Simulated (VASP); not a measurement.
TlBiO3 in VASP: the effect of functional

The system is TlBiO3.

```xyz
5
Lattice="4.3104 0.0000 0.0000 0.0000 4.3104 0.0000 0.0000 0.0000 4.3104" Properties=species:S:1:pos:R:3 pbc="T T T"
Tl    2.1552    2.1552    2.1552
Bi    0.0000    0.0000    0.0000
O     2.1552    0.0000    0.0000
O     0.0000    2.1552    0.0000
O     0.0000    0.0000    2.1552
```

The cell was built by a generator and needn't be a form met in nature.

Alike in all runs:

```yaml
Program: VASP 6.6.1
Task: relaxation of cell and atoms
Cutoff: 600 eV
k_mesh: 5 × 5 × 5
Occupations: fermi-dirac, width 0.05 eV
Spin: no spin polarisation
```

Each run relaxes the cell or the atoms first.

```csv
functional,potentials or basis,relaxed volume (Å³/atom)
LDA,"VASP PAW LDA potentials, release 64 (Tl_d, Bi_d, O)",14.81
PBE,"VASP PAW PBE potentials, release 64 (Tl_d, Bi_d, O)",16.02
PBEsol,"VASP PAW PBE potentials, release 64 (Tl_d, Bi_d, O)",15.28
RPBE,"VASP PAW PBE potentials, release 64 (Tl_d, Bi_d, O)",16.59
revPBE,"VASP PAW PBE potentials, release 64 (Tl_d, Bi_d, O)",?
BLYP,"VASP PAW PBE potentials, release 64 (Tl_d, Bi_d, O)",16.88
AM05,"VASP PAW PBE potentials, release 64 (Tl_d, Bi_d, O)",15.37
PW91,"VASP PAW PBE potentials, release 64 (Tl_d, Bi_d, O)",15.99
optB88-vdW,"VASP PAW PBE potentials, release 64 (Tl_d, Bi_d, O)",15.86
vdW-DF-cx,"VASP PAW PBE potentials, release 64 (Tl_d, Bi_d, O)",15.42
rev-vdW-DF2,"VASP PAW PBE potentials, release 64 (Tl_d, Bi_d, O)",15.68
```

Question: What does the run with functional revPBE give?

Answer: Relaxed volume 16.42 Å³/atom.

Caveats: the PAW data sets were made with another functional, which shifts forces and pressure a little (some runs); the relaxation stopped at its first step, so nothing moved (some runs).

Time and hardware: 11 timed runs behind this (inputs of 5 atoms) took 21 s to 3.4 min of wall time each (median 52 s), on one MPI rank of Intel Xeon Platinum 8259CL (Skylake/Cascade Lake). Among them: PBE cell relaxation, 21 s; LDA cell relaxation, 45 s; RPBE cell relaxation, 50 s; AM05 cell relaxation, 64 s; optB88-vdW cell relaxation, 3.1 min; vdW-DF-cx cell relaxation, 3.4 min. Launch command: `mpirun -np 1 vasp_std > vasp.out`. The times give a sense of scale, and aren't a controlled comparison. The hosts were shared with other jobs.
